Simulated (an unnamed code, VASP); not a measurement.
## SnCl2 (CdI2 type (invented)) in two plane-wave programs

Wanted: the spread between two codes on one cell, functional and k mesh. The cell is generated by rule, not measured, and may not be a known phase. The cell is taken from a series of runs on this material, whose earlier steps may have relaxed, scaled, displaced or heated it; both programs get it as it stands.

Program: the unnamed code. Level of theory: plane waves, with VASP 6.6.1 beside it; PBEsol. Results are calculated unless marked as measured.

### 1. Starting point

The structure is trigonal, space group P-3m1 (No. 164). The conventional cell has a = 4.172 Å, b = 4.172 Å, c = 6.155 Å, α = 90.00°, β = 90.00°, γ = 120.00°. Sn has 6 Cl at 2.84 Å nearest. Cl has 3 Sn at 2.84 Å nearest. Farther neighbours and most contacts between anions are not listed.

As a file:

```cif
data_structure
_symmetry_space_group_name_H-M 'P 1'
_symmetry_Int_Tables_number 1
_cell_length_a 4.1722
_cell_length_b 4.1722
_cell_length_c 6.1548
_cell_angle_alpha 90.000
_cell_angle_beta 90.000
_cell_angle_gamma 120.000
_cell_volume 92.79
loop_
_atom_site_label
_atom_site_type_symbol
_atom_site_fract_x
_atom_site_fract_y
_atom_site_fract_z
_atom_site_occupancy
Sn1 Sn 0.00000 0.00000 0.00000 1
Cl2 Cl 0.33333 0.66667 0.24481 1
Cl3 Cl 0.66667 0.33333 0.75519 1
```

### 2. The unnamed code: zone-centre phonons, PBEsol

Unnamed-code runs on norm-conserving files, of PseudoDojo where its log says so.

Second derivatives magnify differences that forces hide, and they need a tight electronic threshold.

The input, input.yaml:

```yaml
crystal:
  lattice:
    - [4.1722193381, 0.0, 0.0]
    - [-2.086109669, 3.6132479369, 0.0]
    - [0.0, 0.0, 6.154835671]
  atoms:
    - { symbol: Sn, position: [0.0, 0.0, 0.0] }
    - { symbol: Cl, position: [0.3333333333, 0.6666666667, 0.2448063646] }
    - { symbol: Cl, position: [0.6666666667, 0.3333333333, 0.7551936354] }
kpoints:
  mp_grid: { grid: [9, 9, 4] }
hamiltonian:
  xc: pbesol
  pseudopotentials: { kind: nc, accuracy: standard }
scf:
  occupations: { method: fixed }
output:
  eigenvalues: true
basis:
  ecutwfc: 979.61
phonons:
  method: dfpt
  dielectric: true
  rigid_motions: translations
```

On the command line:

```
$ dft run input.yaml --threads 4 --pin off --max-ram 9216MiB --backend cpu --events-out ev --progress --plain --runs-dir out
```

Numbers of over 12 decimals in the logs are rounded to 6 here.

The program printed:

```text
Engine: dft, aarch64-unknown-linux-gnu
Pseudopotentials: kind: nc
Pseudopotential: Sn, nc, valence charge 14, recommended cutoff 979.609905 eV (normal), Sn.nc.paw (PseudoDojo's, or run here from an input of PseudoDojo's; its table is named by hamiltonian.pseudopotentials.accuracy)
Pseudopotential: Cl, nc, valence charge 7, recommended cutoff 789.130201 eV (normal), Cl.nc.paw (PseudoDojo's, or run here from an input of PseudoDojo's; its table is named by hamiltonian.pseudopotentials.accuracy)
Functional definition: PBEsol
  exchange = pbesol_x
  correlation = pbesol_c
Crystal: 3 atoms, lattice volume = 92.786 Å³
Basis set: ecut = 979.61 eV, 6487 PW (Γ), exchange–correlation on 90×90×128 points (8 copies of the dense FFT grid, shifted against one another)
Bands: 18, of which v1, the nominal top of the filled ones, is band 14 counted from 1 (13 counted from 0)
Symmetry: 12 space group operations
k-points: 95 of 324 (irreducible under 2 space group operations, time reversal used)
Non-local potential: Sn, projectors of the file, l = 0: 2, l = 1: 2, l = 2: 2, l = 3: 2
Non-local potential: Cl, projectors of the file, l = 0: 2, l = 1: 2, l = 2: 2
Initial density: superposition of atomic densities (chi_scale 0.1, normalization cell, long waves kept (reshape's long-wave potential 0.18 eV rms))
Initial wavefunctions: pseudopotential atomic-orbital guess
Functional: x = pbesol(κ = 0.804, μ = 0.123457), c = pbesol(β = 0.046)
SCF iter   1: F=—  HF=-3034.284768 eV  |F-HF|=—  |Δ(HF+E_count)|=         —  Δρ=3.56e-2  dr2=2.22e0  ethr=3.10e-3  ⟨swp⟩=5.1  Hψ=8001  notcnv=0  defer=164
preconditioner: auto → Resta (q_TF=auto, 2.234 Å⁻¹)  ε∞=3.8  [insulator: Δε(μ)=1.657 eV  Ē_g=9.745 eV  n_scr=22 (ndim 8)  ℏωp=16.4 eV  f_vac=0.112  ε∞_Penn≈3.8]
SCF iter   2: F=—  HF=-3033.605552 eV  |F-HF|=—  |Δ(HF+E_count)|=   6.79e-1  Δρ=1.25e-2  dr2=2.70e-1  ethr=3.10e-3  ⟨swp⟩=3.7  Hψ=4356  notcnv=0  defer=125
SCF iter   3: F=—  HF=-3033.514316 eV  |F-HF|=—  |Δ(HF+E_count)|=   9.12e-2  Δρ=4.24e-3  dr2=1.98e-2  ethr=9.63e-4  ⟨swp⟩=2.9  Hψ=3893  notcnv=0  defer=187
SCF iter   4: F=—  HF=-3033.512628 eV  |F-HF|=—  |Δ(HF+E_count)|=   1.69e-3  Δρ=9.20e-4  dr2=1.62e-3  ethr=7.06e-5  ⟨swp⟩=3.1  Hψ=3023  notcnv=0  defer=187
SCF iter   5: F=—  HF=-3033.513729 eV  |F-HF|=—  |Δ(HF+E_count)|=   1.10e-3  Δρ=3.05e-4  dr2=1.08e-4  ethr=5.78e-6  ⟨swp⟩=3.0  Hψ=3217  notcnv=0  defer=187
SCF iter   6: F=—  HF=-3033.514063 eV  |F-HF|=—  |Δ(HF+E_count)|=   3.33e-4  Δρ=6.55e-5  dr2=3.84e-6  ethr=3.85e-7  ⟨swp⟩=2.1  Hψ=2749  notcnv=0  defer=187
SCF iter   7: F=—  HF=-3033.514084 eV  |F-HF|=—  |Δ(HF+E_count)|=   2.12e-5  Δρ=2.72e-5  dr2=6.67e-7  ethr=1.37e-8  ⟨swp⟩=2.5  Hψ=3174  notcnv=0  defer=170
SCF iter   8: F=—  HF=-3033.514083 eV  |F-HF|=—  |Δ(HF+E_count)|=   1.18e-6  Δρ=5.61e-6  dr2=4.56e-8  ethr=2.38e-9  ⟨swp⟩=3.0  Hψ=3299  notcnv=0  defer=98
SCF iter   9: F=—  HF=-3033.514083 eV  |F-HF|=—  |Δ(HF+E_count)|=   2.11e-7  Δρ=1.67e-6  dr2=2.90e-9  ethr=1.63e-10  ⟨swp⟩=2.3  Hψ=2730  notcnv=0  defer=98
SCF iter  10: F=—  HF=-3033.514083 eV  |F-HF|=—  |Δ(HF+E_count)|=   5.24e-9  Δρ=2.83e-7  dr2=1.01e-10  ethr=1.03e-11  ⟨swp⟩=2.2  Hψ=2747  notcnv=0  defer=98
SCF iter  11: F=-3033.514083 eV  HF=-3033.514083 eV  |F-HF|=1.82e-11  |Δ(HF+E_count)|=  2.46e-10  Δρ=7.98e-8  dr2=6.25e-12  ethr=1.00e-12  ⟨swp⟩=11.9  Hψ=13066  notcnv=0
SCF 1 converged in 11 iterations: F = -3033.514083 eV  dr2 = 6.25e-12
NSCF: frozen V_eff on 4 k-points
DFPT response loops at Γ: preconditioner auto → Resta (q_TF=auto, 2.234 Å⁻¹)  ε∞=5.4 (no band partly filled); β = 1.00, the filter's whole step (`scf.mixing.beta` (0.50) is not read by the response loops at its default; to damp them type it under 1.00, their step now; it binds the ground state too); Broyden in place of MSR1
── the response to a field inside a basis, on 10×10×4 k-points: an SCF that follows is theirs, and a resumed run solves both again ──
Bands: 15, of which v1, the nominal top of the filled ones, is band 14 counted from 1 (13 counted from 0)
k-points: 110 of 400 (irreducible under 4 space group operations)
Initial density: handed on by an earlier stage of this run
Initial wavefunctions: pseudopotential atomic-orbital guess (no wavefunctions were taken with the density)
Eigensolver: Dense (110 Hₖ)
SCF iter   1: F=—  HF=-3033.507261 eV  |F-HF|=—  |Δ(HF+E_count)|=         —  Δρ=7.65e-5  dr2=8.25e-7  ethr=1.00e-1
preconditioner: auto → Resta (q_TF=auto, 2.234 Å⁻¹)  ε∞=3.1  [insulator: Δε(μ)=2.195 eV  Ē_g=14.120 eV  n_scr=22 (ndim 8)  ℏωp=20.4 eV  f_vac=0.141  ε∞_Penn≈3.1]
SCF iter   2: F=—  HF=-3033.507264 eV  |F-HF|=—  |Δ(HF+E_count)|=   2.76e-6  Δρ=3.91e-5  dr2=1.99e-7  ethr=2.94e-9
SCF iter   3: F=-3033.507265 eV  HF=-3033.507265 eV  |F-HF|=1.21e-8  |Δ(HF+E_count)|=   1.11e-6  Δρ=3.24e-6  dr2=3.82e-9  ethr=7.10e-10
SCF 1 converged in 3 iterations: F = -3033.507265 eV  dr2 = 3.82e-9
DFPT response loops at Γ: preconditioner auto → Resta (q_TF=auto, 2.234 Å⁻¹)  ε∞=5.2 (no band partly filled); β = 1.00, the filter's whole step (`scf.mixing.beta` (0.50) is not read by the response loops at its default; to damp them type it under 1.00, their step now; it binds the ground state too); Broyden in place of MSR1
SCF converged after 11 iterations
Free energy (F): -3033.514083 eV
Harris-Foulkes:  -3033.514083 eV  (|F-HF|=1.82e-11)
Internal energy: -3033.514083 eV  (E = F + TS)
E sigma→0 (E₀):  -3033.514083 eV
Fermi energy:    3.233791 eV
--- Per-component energies (eV) ---
  E_band       = -213.613525
  E_kinetic    = 1578.654260
  E_local      = -2074.566591  (includes V_loc(G=0)·N_el)
  E_nonlocal   = -942.098022
  E_hartree    = 888.653813
  E_xc         = -834.808448
  E_vxc        = -552.910783  (∫ρ·V_xc dr)
  E_ewald      = -1649.349095
  E_smearing   = -0.000000  (= −TS)
  E_closure    = -0.000000  (closes the sum)
  Σ components = -3033.514083   (vs F -3033.514083, Δ=0.00e0)
--- Band table (eV; the first three rows and the last of 95) ---
  k-point 0: bands = [... 10 lower, 0.9538, 0.9538, 1.5013, 1.9911, 5.4830, 7.2332, 7.2332, 10.4843]
  k-point 1: bands = [... 10 lower, 1.0031, 1.0031, 1.0495, 2.4527, 5.3892, 7.1786, 7.1786, 10.7999]
  k-point 2: bands = [... 10 lower, 0.8488, 1.0322, 1.0322, 2.7396, 5.2851, 7.1258, 7.1258, 11.6107]
  k-point 94: bands = [... 10 lower, 0.2989, 1.1378, 1.2158, 3.0091, 6.9189, 7.2093, 7.8587, 10.5391]
--- Phonons (Γ-DFPT): 4 representative perturbations + reference, on 95 of 324 k-points (Σ response iterations 14) ---
  k mesh reduced under 2 symmetry operations, with k and −k counted as one. Each operation leaves every solved perturbation unchanged. A smaller set is not considered because the run solves the response to a homogeneous field
  ASR residual: 8.098e-5 → 0.000e0 eV/Å²; symmetrization residual: 1.142e-5 eV/Å²
  ASR residual per site (eV/Å²): 8.10e-5 4.73e-5 4.73e-5
  Γ frequencies (cm⁻¹): 0.00 0.00 0.00 64.82 64.82 148.15 148.15 175.99 186.21
  ε∞ (high-frequency dielectric tensor):
        4.759100    -0.000000    -0.000000
       -0.000000     4.759100    -0.000000
       -0.000000    -0.000000     3.079679
  ε⁰ (static dielectric tensor: ions relaxed, cell fixed):
       54.174549    -0.000000     0.000000
       -0.000000    54.174549    -0.000000
        0.000000    -0.000000     3.860904
  ε⁰ − ε∞ (ionic part):
       49.415449    -0.000000     0.000000
       -0.000000    49.415449    -0.000000
        0.000000    -0.000000     0.781225
  softest optical mode at Γ: 64.82 cm⁻¹; the repairs (sum rule, projections) moved no ω² at Γ by more than (1.07 cm⁻¹)²
  Born effective charges Z* (e; rows j = field, columns β = displacement):
    site 0:
         4.16898   -0.00000    0.00000
        -0.00000    4.16898   -0.00000
         0.00000   -0.00000    1.50576
    site 1:
        -2.08449    0.00000   -0.00000
         0.00000   -2.08449    0.00000
        -0.00000    0.00000   -0.75288
    site 2:
        -2.08449    0.00000   -0.00000
         0.00000   -2.08449    0.00000
        -0.00000    0.00000   -0.75288
  Z* charge neutrality: 4.714e-3 e pre-enforcement
  solved inside a basis spanned on kpoints, on 10×10×4 k-points, its susceptibility summed on 12×12×6: ε∞ is read to err by 1.2e-2, Z* by 1.8e-2 e (field_mesh: kpoints solves on kpoints); Z* is corrected for what the basis lacks
  optical modes at Γ without the LO–TO term, one row a degenerate level:
      ω (cm⁻¹)  modes    IR ((D/Å)²/amu)
         64.82      2            18.0667
        148.15      2             0.0000
        175.99      1             0.0000
        186.21      1             1.1784
  optical modes at Γ + LO–TO along q̂ = [1.0000, 0.0000, 0.0000]:
      ω (cm⁻¹)  modes    IR ((D/Å)²/amu)
         64.82      1             9.0334
        148.15      2             0.0000
[...]
optical modes at Γ + LO–TO along q̂ = [0.0000, 1.0000, 0.0000]:
      ω (cm⁻¹)  modes    IR ((D/Å)²/amu)
[...]
148.15      2             0.0000
        175.99      1             0.0000
        186.21      1             1.1784
        218.71      1             9.0334
  optical modes at Γ + LO–TO along q̂ = [0.0000, 0.0000, 1.0000]:
      ω (cm⁻¹)  modes    IR ((D/Å)²/amu)
         64.82      2            18.0667
        148.15      2             0.0000
        175.99      1             0.0000
        208.49      1             1.1784
```

It took 2.5 min on 4 threads of Arm Neoverse V1, shared host; peak memory 2.5 GiB.

In the SCF lines HF is the Harris–Foulkes energy and dr2 the Hartree energy of the density residual, in eV; the loop may stop once dr2 is under the threshold and the program's other checks hold. Hψ counts applications of the Hamiltonian.

(Continued in part 2 of 3.)

[Lines on the potential files, build, host, timing and source positions are cut from VASP's logs without a mark.]

[Logs are printed without paths, hosts, clocks, repeated set-up lines and the standing remarks that a program may print on its own settings, such as how far it seeks lower states.]

[Hosts, paths, dates, database ids (printed as entryN), source tags and the programs' standing remarks are cut or masked in the printed files.]

[VASP runs that did not converge can be left out without a line of their own.]
